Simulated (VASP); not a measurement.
Method: PBE GGA, VASP's PBE PAW potentials (set 64) (plane waves; VASP 6.6.1).

VASP ran on this input.

INCAR:
```
SYSTEM = Fe16C
PREC = Normal
ENCUT = 400
EDIFF = 1E-5
NELM = 100
ALGO = Normal
LREAL = .FALSE.
LASPH = .TRUE.
ISMEAR = 1
SIGMA = 0.1
GGA = PE
LMAXMIX = 4
ISPIN = 2
MAGMOM = 2.5 2.5 2.5 2.5 2.5 2.5 2.5 2.5 2.5 2.5 2.5 2.5 2.5 2.5 2.5 2.5 0.0
LORBIT = 10
LWAVE = .TRUE.
LCHARG = .FALSE.
NELMIN = 4
LDIPOL = .TRUE.
IDIPOL = 3
DIPOL = 0.5 0.5 0.5
IBRION = 2
ISIF = 2
NSW = 120
EDIFFG = -0.03
```

File KPOINTS:
```
Automatic mesh
0
Gamma
6 7 1
0 0 0
```

**POSCAR**
```
Fe16C
1.0
  5.6674620816   0.0000000000   0.0000000000
  2.8337310408   4.0075009450   0.0000000000
  0.0000000000   0.0000000000  19.8343291717
Fe C
16 1
Direct
  0.7500000000   0.5000000000   0.3484630000
  0.2500000000   0.5000000000   0.3484630000
  0.7500000000   0.0000000000   0.3484630000
  0.2500000000   0.0000000000   0.3484630000
  0.0000000000   0.0000000000   0.4494880000
  0.5000000000   0.0000000000   0.4494880000
  0.0000000000   0.5000000000   0.4494880000
  0.5000000000   0.5000000000   0.4494880000
  0.7500000000   0.5000000000   0.5505120000
  0.2500000000   0.5000000000   0.5505120000
  0.7500000000   0.0000000000   0.5505120000
  0.2500000000   0.0000000000   0.5505120000
  0.0000000000   0.0000000000   0.6515370000
  0.5000000000   0.0000000000   0.6515370000
  0.0000000000   0.5000000000   0.6515370000
  0.5000000000   0.5000000000   0.6515370000
  0.0000000000   0.2500000000   0.7291940000
```

POTCAR, in this order: Fe C (PBE.64 set). Program: vasp_std.

The run wrote:

**OUTCAR**
```
 ion  position               nearest neighbor table
   1  0.750  0.500  0.348-   3 2.45   3 2.45   4 2.45   4 2.45   8 2.45   7 2.45   2 2.83   2 2.83
                             6 2.83   5 2.83
   2  0.250  0.500  0.348-   4 2.45   3 2.45   4 2.45   3 2.45   8 2.45   7 2.45   1 2.83   1 2.83
                             5 2.83   6 2.83
   3  0.750  0.000  0.348-   1 2.45   1 2.45   2 2.45   2 2.45   6 2.45   5 2.45   4 2.83   4 2.83
                             8 2.83   7 2.83
   4  0.250  0.000  0.348-   2 2.45   1 2.45   2 2.45   1 2.45   6 2.45   5 2.45   3 2.83   3 2.83
                             7 2.83   8 2.83
   5  0.000  0.000  0.449-  11 2.45  12 2.45   7 2.45   7 2.45   8 2.45   8 2.45   3 2.45   4 2.45
                            10 2.83   9 2.83   6 2.83   6 2.83   2 2.83   1 2.83
   6  0.500  0.000  0.449-  11 2.45  12 2.45   8 2.45   7 2.45   8 2.45   7 2.45   3 2.45   4 2.45
                             9 2.83  10 2.83   5 2.83   5 2.83   1 2.83   2 2.83
   7  0.000  0.500  0.449-   9 2.45  10 2.45   5 2.45   5 2.45   6 2.45   6 2.45   1 2.45   2 2.45
                            12 2.83  11 2.83   8 2.83   8 2.83   4 2.83   3 2.83
   8  0.500  0.500  0.449-   9 2.45  10 2.45   6 2.45   5 2.45   6 2.45   5 2.45   1 2.45   2 2.45
                            11 2.83  12 2.83   7 2.83   7 2.83   3 2.83   4 2.83
   9  0.750  0.500  0.551-   7 2.45   8 2.45  11 2.45  11 2.45  12 2.45  12 2.45  16 2.45  15 2.45
                             5 2.83   6 2.83  10 2.83  10 2.83  14 2.83  13 2.83
  10  0.250  0.500  0.551-   7 2.45   8 2.45  12 2.45  11 2.45  12 2.45  11 2.45  16 2.45  15 2.45
                             6 2.83   5 2.83   9 2.83   9 2.83  13 2.83  14 2.83
  11  0.750  0.000  0.551-   5 2.45   6 2.45   9 2.45   9 2.45  10 2.45  10 2.45  14 2.45  13 2.45
                             7 2.83   8 2.83  12 2.83  12 2.83  16 2.83  15 2.83
  12  0.250  0.000  0.551-   5 2.45   6 2.45  10 2.45   9 2.45  10 2.45   9 2.45  14 2.45  13 2.45
                             8 2.83   7 2.83  11 2.83  11 2.83  15 2.83  16 2.83
  13  0.000  0.000  0.652-  17 1.97  15 2.45  15 2.45  16 2.45  16 2.45  12 2.45  11 2.45  14 2.83
                            14 2.83   9 2.83  10 2.83
  14  0.500  0.000  0.652-  16 2.45  15 2.45  16 2.45  15 2.45  11 2.45  12 2.45  13 2.83  13 2.83
                            10 2.83   9 2.83
  15  0.000  0.500  0.652-  17 1.97  13 2.45  13 2.45  14 2.45  14 2.45  10 2.45   9 2.45  16 2.83
                            16 2.83  11 2.83  12 2.83
  16  0.500  0.500  0.652-  14 2.45  13 2.45  14 2.45  13 2.45   9 2.45  10 2.45  15 2.83  15 2.83
                            12 2.83  11 2.83
  17  0.000  0.250  0.729-  13 1.97  15 1.97
  LATTYP: Found a base centered orthorhombic cell.
 ALAT       =     5.6674620816
 B/A-ratio  =     1.4142135888
 C/A-ratio  =     3.4996844948
 Subroutine PRICEL returns:
 Original cell was already a primitive cell.
 Subroutine GETGRP returns: Found  2 space group operations
The static configuration has the point symmetry C_1 .
 The point group associated with its full space group is C_2 .
The dynamic configuration has the point symmetry C_1 .
The overall configuration has the point symmetry C_1 .
 Subroutine INISYM returns: Found  2 space group operations
 Subroutine IBZKPT returns following result:
 Found     22 irreducible k-points:

 Following reciprocal coordinates:
            Coordinates               Weight
  0.000000  0.000000  0.000000      1.000000
  0.166667 -0.000000  0.000000      2.000000
  0.333333 -0.000000  0.000000      2.000000
  0.500000 -0.000000  0.000000      1.000000
  0.000000  0.142857  0.000000      2.000000
  0.166667  0.142857  0.000000      2.000000
  0.333333  0.142857  0.000000      2.000000
  0.500000  0.142857  0.000000      2.000000
 -0.333333  0.142857  0.000000      2.000000
 -0.166667  0.142857  0.000000      2.000000
  0.000000  0.285714  0.000000      2.000000
  0.166667  0.285714  0.000000      2.000000
  0.333333  0.285714  0.000000      2.000000
  0.500000  0.285714  0.000000      2.000000
 -0.333333  0.285714  0.000000      2.000000
 -0.166667  0.285714  0.000000      2.000000
  0.000000  0.428571  0.000000      2.000000
  0.166667  0.428571  0.000000      2.000000
  0.333333  0.428571  0.000000      2.000000
  0.500000  0.428571  0.000000      2.000000
 -0.333333  0.428571  0.000000      2.000000
 -0.166667  0.428571  0.000000      2.000000
   k-points           NKPTS =     22   k-points in BZ     NKDIM =     22   number of bands    NBANDS=     99
   number of dos      NEDOS =    301   number of ions     NIONS =     17
...
```

File OSZICAR:
```
...
DAV:  11    -0.133099166347E+03   -0.61314E-04   -0.28735E-05  6126   0.725E-02    0.331E-02
DAV:  12    -0.133099201120E+03   -0.34773E-04   -0.14658E-05  5873   0.609E-02    0.144E-02
DAV:  13    -0.133099287578E+03   -0.86458E-04   -0.85623E-06  6510   0.293E-02    0.111E-02
DAV:  14    -0.133099313718E+03   -0.26139E-04   -0.27785E-06  5284   0.141E-02    0.108E-02
DAV:  15    -0.133099358409E+03   -0.44692E-04   -0.22540E-06  5543   0.129E-02    0.894E-03
DAV:  16    -0.133099447415E+03   -0.89006E-04   -0.45876E-06  6679   0.100E-02    0.625E-03
DAV:  17    -0.133099475501E+03   -0.28085E-04   -0.16346E-06  5545   0.129E-02    0.684E-03
DAV:  18    -0.133099504104E+03   -0.28603E-04   -0.15901E-06  5555   0.107E-02    0.433E-03
DAV:  19    -0.133099547615E+03   -0.43511E-04   -0.26942E-06  6290   0.846E-03    0.420E-03
DAV:  20    -0.133099574634E+03   -0.27019E-04   -0.17734E-06  5759   0.557E-03    0.354E-03
DAV:  21    -0.133099610550E+03   -0.35916E-04   -0.40722E-06  6675   0.612E-03    0.246E-03
DAV:  22    -0.133099617405E+03   -0.68553E-05   -0.10418E-06  5722   0.465E-03
  12 F= -.13309962E+03 E0= -.13310046E+03  d E =-.343942E-02  mag=    37.7991
       N       E                     dE             d eps       ncg     rms          rms(c)
DAV:   1    -0.133098334736E+03    0.12758E-02   -0.32826E-01  8733   0.166E+00    0.356E-01
DAV:   2    -0.133104878143E+03   -0.65434E-02   -0.19056E-02 14151   0.150E+00    0.797E-01
DAV:   3    -0.133107207922E+03   -0.23298E-02   -0.59482E-02 13154   0.271E+00    0.936E-01
DAV:   4    -0.133101901811E+03    0.53061E-02   -0.23954E-02 13210   0.179E+00    0.588E-01
DAV:   5    -0.133099921540E+03    0.19803E-02   -0.43852E-03 12614   0.839E-01    0.928E-02
DAV:   6    -0.133099989468E+03   -0.67928E-04   -0.62845E-04 12337   0.256E-01    0.102E-01
DAV:   7    -0.133099867318E+03    0.12215E-03   -0.18708E-04  9841   0.156E-01    0.292E-02
DAV:   8    -0.133099872902E+03   -0.55834E-05   -0.57653E-05  9222   0.892E-02
  13 F= -.13309987E+03 E0= -.13310070E+03  d E =-.369492E-02  mag=    37.8012
       N       E                     dE             d eps       ncg     rms          rms(c)
DAV:   1    -0.133096694837E+03    0.31725E-02   -0.92310E-01  8712   0.279E+00    0.591E-01
DAV:   2    -0.133115869777E+03   -0.19175E-01   -0.60935E-02 14251   0.274E+00    0.142E+00
DAV:   3    -0.133120526772E+03   -0.46570E-02   -0.17737E-01 12719   0.449E+00    0.151E+00
DAV:   4    -0.133105885970E+03    0.14641E-01   -0.71152E-02 13763   0.314E+00    0.956E-01
DAV:   5    -0.133100917500E+03    0.49685E-02   -0.10809E-02 13113   0.134E+00    0.155E-01
DAV:   6    -0.133101027826E+03   -0.11033E-03   -0.16787E-03 12334   0.427E-01    0.169E-01
DAV:   7    -0.133100871459E+03    0.15637E-03   -0.60625E-04  9998   0.268E-01    0.674E-02
DAV:   8    -0.133100947437E+03   -0.75978E-04   -0.13503E-04 12636   0.118E-01    0.756E-02
DAV:   9    -0.133101044307E+03   -0.96870E-04   -0.14256E-04 10907   0.177E-01    0.859E-02
DAV:  10    -0.133101054113E+03   -0.98062E-05   -0.80192E-05  9951   0.145E-01
  14 F= -.13310105E+03 E0= -.13310188E+03  d E =-.118121E-02  mag=    37.8001
       N       E                     dE             d eps       ncg     rms          rms(c)
DAV:   1    -0.133101112593E+03   -0.68286E-04   -0.97668E-03  8832   0.292E-01    0.642E-02
DAV:   2    -0.133101755671E+03   -0.64308E-03   -0.15409E-03 14781   0.458E-01    0.243E-01
DAV:   3    -0.133101370782E+03    0.38489E-03   -0.24283E-03 13202   0.560E-01    0.137E-01
DAV:   4    -0.133101322656E+03    0.48126E-04   -0.65898E-04 13288   0.304E-01    0.943E-02
DAV:   5    -0.133101314414E+03    0.82419E-05   -0.11356E-04  9592   0.135E-01    0.297E-02
DAV:   6    -0.133101320679E+03   -0.62650E-05   -0.20636E-05  5349   0.576E-02
  15 F= -.13310132E+03 E0= -.13310214E+03  d E =-.144778E-02  mag=    37.7996
       N       E                     dE             d eps       ncg     rms          rms(c)
DAV:   1    -0.133101360249E+03   -0.45835E-04   -0.14691E-03  8919   0.113E-01    0.249E-02
DAV:   2    -0.133101407145E+03   -0.46896E-04   -0.61494E-05 10161   0.102E-01    0.554E-02
DAV:   3    -0.133101404446E+03    0.26983E-05   -0.89585E-05  8515   0.136E-01    0.411E-02
DAV:   4    -0.133101421591E+03   -0.17144E-04   -0.13648E-04  5756   0.133E-01    0.513E-02
DAV:   5    -0.133101405248E+03    0.16343E-04   -0.57893E-05  5612   0.890E-02    0.585E-03
DAV:   6    -0.133101413189E+03   -0.79415E-05   -0.24525E-06  4950   0.139E-02
  16 F= -.13310141E+03 E0= -.13310223E+03  d E =-.154029E-02  mag=    37.7992
       N       E                     dE             d eps       ncg     rms          rms(c)
DAV:   1    -0.133101304592E+03    0.10066E-03   -0.11190E-01  8718   0.957E-01    0.180E-01
DAV:   2    -0.133101812940E+03   -0.50835E-03   -0.17504E-03 11675   0.324E-01    0.159E-01
DAV:   3    -0.133103475578E+03   -0.16626E-02   -0.58605E-03 11747   0.944E-01    0.444E-01
DAV:   4    -0.133102194535E+03    0.12810E-02   -0.63960E-03 12227   0.921E-01    0.239E-01
DAV:   5    -0.133101841897E+03    0.35264E-03   -0.91898E-04 12402   0.350E-01    0.448E-02
DAV:   6    -0.133101868383E+03   -0.26486E-04   -0.91452E-05 10185   0.117E-01    0.572E-02
DAV:   7    -0.133101862855E+03    0.55287E-05   -0.60547E-05  8820   0.103E-01
  17 F= -.13310186E+03 E0= -.13310271E+03  d E =-.449665E-03  mag=    37.7945
       N       E                     dE             d eps       ncg     rms          rms(c)
DAV:   1    -0.133101861670E+03    0.67134E-05   -0.14885E-02  8865   0.357E-01    0.718E-02
DAV:   2    -0.133102021621E+03   -0.15995E-03   -0.46488E-04 13411   0.262E-01    0.141E-01
DAV:   3    -0.133102031984E+03   -0.10363E-04   -0.73373E-04 12320   0.384E-01    0.122E-01
DAV:   4    -0.133102120817E+03   -0.88833E-04   -0.11628E-03 12350   0.387E-01    0.155E-01
DAV:   5    -0.133101918404E+03    0.20241E-03   -0.45207E-04  9720   0.247E-01    0.224E-02
DAV:   6    -0.133101930460E+03   -0.12057E-04   -0.20228E-05  5602   0.537E-02    0.241E-02
DAV:   7    -0.133101928874E+03    0.15869E-05   -0.12439E-05  5205   0.393E-02
  18 F= -.13310193E+03 E0= -.13310276E+03  d E =-.515684E-03  mag=    37.7897
       N       E                     dE             d eps       ncg     rms          rms(c)
DAV:   1    -0.133101708099E+03    0.22236E-03   -0.59573E-02  8718   0.701E-01    0.132E-01
DAV:   2    -0.133101971041E+03   -0.26294E-03   -0.94870E-04 11878   0.244E-01    0.125E-01
DAV:   3    -0.133102433763E+03   -0.46272E-03   -0.20545E-03 11775   0.585E-01    0.259E-01
DAV:   4    -0.133102266522E+03    0.16724E-03   -0.25430E-03 11890   0.592E-01    0.199E-01
DAV:   5    -0.133101953282E+03    0.31324E-03   -0.76515E-04 11297   0.314E-01    0.359E-02
DAV:   6    -0.133101971649E+03   -0.18368E-04   -0.49440E-05  7666   0.848E-02    0.441E-02
DAV:   7    -0.133101957738E+03    0.13911E-04   -0.35320E-05  5834   0.788E-02    0.250E-02
DAV:   8    -0.133101957165E+03    0.57272E-06   -0.24875E-05  5114   0.665E-02
  19 F= -.13310196E+03 E0= -.13310280E+03  d E =-.543976E-03  mag=    37.7829
       N       E                     dE             d eps       ncg     rms          rms(c)
DAV:   1    -0.133101563808E+03    0.39393E-03   -0.13012E-01  8718   0.103E+00    0.204E-01
DAV:   2    -0.133102868247E+03   -0.13044E-02   -0.36047E-03 14025   0.589E-01    0.327E-01
DAV:   3    -0.133105844693E+03   -0.29764E-02   -0.19733E-02 12421   0.157E+00    0.665E-01
DAV:   4    -0.133102145920E+03    0.36988E-02   -0.90357E-03 12677   0.105E+00    0.158E-01
DAV:   5    -0.133102109328E+03    0.36591E-04   -0.40402E-04 13059   0.252E-01    0.451E-02
DAV:   6    -0.133102128297E+03   -0.18969E-04   -0.17505E-04 11057   0.162E-01    0.833E-02
DAV:   7    -0.133102065674E+03    0.62624E-04   -0.91972E-05  9857   0.132E-01    0.199E-02
DAV:   8    -0.133102078910E+03   -0.13236E-04   -0.22966E-05  5685   0.621E-02    0.315E-02
DAV:   9    -0.133102086058E+03   -0.71480E-05   -0.17832E-05  5048   0.626E-02
  20 F= -.13310209E+03 E0= -.13310296E+03  d E =-.128893E-03  mag=    37.7701
```

File OUTCAR:
```
------------------------ aborting loop because EDIFF is reached ----------------------------------------
  FORCE on cell =-STRESS in cart. coord.  units (eV):
  Direction    XX          YY          ZZ          XY          YZ          ZX
  --------------------------------------------------------------------------------------
  Total       -6.2811913     -1.2999457     -0.7651120      2.6760963      0.0000000      0.0000000
  in kB      -22.3394681     -4.6233419     -2.7211710      9.5177119      0.0000000      0.0000000
  external PRESSURE =      -9.8946604 kB  Pullay stress =       0.0000000 kB
  volume of cell :      450.48
      direct lattice vectors                 reciprocal lattice vectors
     5.667462082  0.000000000  0.000000000     0.176445821 -0.124766034  0.000000000
     2.833731041  4.007500945  0.000000000     0.000000000  0.249532068  0.000000000
     0.000000000  0.000000000 19.834329172     0.000000000  0.000000000  0.050417637
 POSITION                                       TOTAL-FORCE (eV/Angst)
 -----------------------------------------------------------------------------------
      5.66846      2.00467      6.92018        -0.002033      0.002105     -0.003898
      2.83439      2.00357      6.92442        -0.001567     -0.001327     -0.010260
      4.24994      0.00018      6.92442         0.001567      0.001327     -0.010260
      4.24960      4.00658      6.92018         0.002033     -0.002105     -0.003898
      5.66530      0.00070      8.92253        -0.000637      0.007718      0.007095
      5.67131      4.00653      8.91561        -0.010492     -0.005838      0.009641
      1.41902      2.00305      8.92253         0.000637     -0.007718      0.007095
      4.24675      2.00472      8.91561         0.010492      0.005838      0.009641
      5.66215      2.00592     10.95257         0.003686      0.001969      0.015326
      2.85522      2.00184     10.95717        -0.006273     -0.014178      0.003677
      4.22911      0.00191     10.95717         0.006273      0.014178      0.003677
      4.25591      4.00533     10.95257        -0.003686     -0.001969      0.015326
      2.82389      3.90605     12.91325         0.001213     -0.002898     -0.006237
      2.76397      0.05725     13.03636        -0.014022      0.004710     -0.023150
      7.09417      2.10520     12.91325        -0.001213      0.002898     -0.006237
      4.32035      1.94650     13.03636         0.014022     -0.004710     -0.023150
      6.37589      1.00188     14.05352         0.000000      0.000000      0.015611
 -----------------------------------------------------------------------------------
    total drift:                                0.000004      0.000002      0.016958
  FREE ENERGIE OF THE ION-ELECTRON SYSTEM (eV)
  ---------------------------------------------------
  free  energy   TOTEN  =      -133.1020860581 eV

  energy  without entropy=     -133.1047186068  energy(sigma->0) =     -133.10296357

 total charge

# of ion       s       p       d       tot
------------------------------------------
    1        0.477   0.397   6.218   7.091
    2        0.478   0.399   6.221   7.097
    3        0.478   0.399   6.221   7.097
    4        0.477   0.397   6.218   7.091
    5        0.479   0.526   6.244   7.250
    6        0.482   0.528   6.248   7.258
    7        0.479   0.526   6.244   7.250
    8        0.482   0.528   6.248   7.258
    9        0.479   0.521   6.241   7.242
   10        0.481   0.529   6.236   7.247
   11        0.481   0.529   6.236   7.247
   12        0.479   0.521   6.241   7.242
   13        0.533   0.627   6.402   7.562
   14        0.444   0.396   6.177   7.017
   15        0.533   0.627   6.402   7.562
   16        0.444   0.396   6.177   7.017
   17        0.960   1.352   0.000   2.313
--------------------------------------------------
tot          8.665   9.199  99.975 117.840

 magnetization (x)

# of ion       s       p       d       tot
------------------------------------------
    1       -0.005  -0.014   2.600   2.581
    2       -0.005  -0.014   2.593   2.574
    3       -0.005  -0.014   2.593   2.574
    4       -0.005  -0.014   2.600   2.581
    5       -0.016  -0.056   2.420   2.349
    6       -0.014  -0.056   2.435   2.364
    7       -0.016  -0.056   2.420   2.349
    8       -0.014  -0.056   2.435   2.364
    9       -0.013  -0.050   2.443   2.380
   10       -0.012  -0.055   2.363   2.296
   11       -0.012  -0.055   2.363   2.296
   12       -0.013  -0.050   2.443   2.380
   13       -0.015  -0.055   1.564   1.494
   14        0.006  -0.009   2.772   2.769
   15       -0.015  -0.055   1.564   1.494
   16        0.006  -0.009   2.772   2.769
   17       -0.008  -0.162   0.000  -0.170
--------------------------------------------------
tot         -0.156  -0.781  38.381  37.444

 reached required accuracy - stopping structural energy minimisation
```
(Selected blocks of OUTCAR.)

CONTCAR:
```
Fe16C
   1.00000000000000
     5.6674620816000001    0.0000000000000000    0.0000000000000000
     2.8337310408000000    4.0075009450000003    0.0000000000000000
     0.0000000000000000    0.0000000000000000   19.8343291716999985
  Fe              C
    16     1
Direct
     0.7500620008457992    0.5002287973671661    0.3488991292192599
     0.2501392386800830    0.4999544951359598    0.3491127185360891
     0.7498607613199169    0.0000455048640403    0.3491127185360891
     0.2499379991542010    0.9997712026328339    0.3488991292192599
     0.9995321566885064    0.0001737334350692    0.4498529051149059
     0.5007993893100169    0.9997578303670156    0.4495039997704244
     0.0004678433114937    0.4998262665649308    0.4498529051149059
     0.4992006106899830    0.5002421696329844    0.4495039997704244
     0.7487921828447142    0.5005417078700477    0.5522026038954124
     0.2540302917002857    0.4995232434652562    0.5524347642028187
     0.7459697082997143    0.0004767565347438    0.5524347642028187
     0.2512078171552856    0.9994582921299523    0.5522026038954124
     0.0109210922486283    0.9746848336265652    0.6510557637587611
     0.4805491647020980    0.0142846115654213    0.6572623859746819
     0.9890789077513715    0.5253151663734348    0.6510557637587611
     0.5194508352979020    0.4857153884345787    0.6572623859746819
     1.0000000000000000    0.2500000000000000    0.7085454590552922
```

The cell was held fixed (ISIF = 2) and only the atoms moved. At this cut-off the printed stress carries a Pulay error.

The cell is a thin slab with vacuum, built from Fe (bcc): (110) face, C adsorbed on the short-bridge site. The two-fold symmetry of the start holds C above the bridge, so this run doesn't show that the site is a minimum or the most stable one.
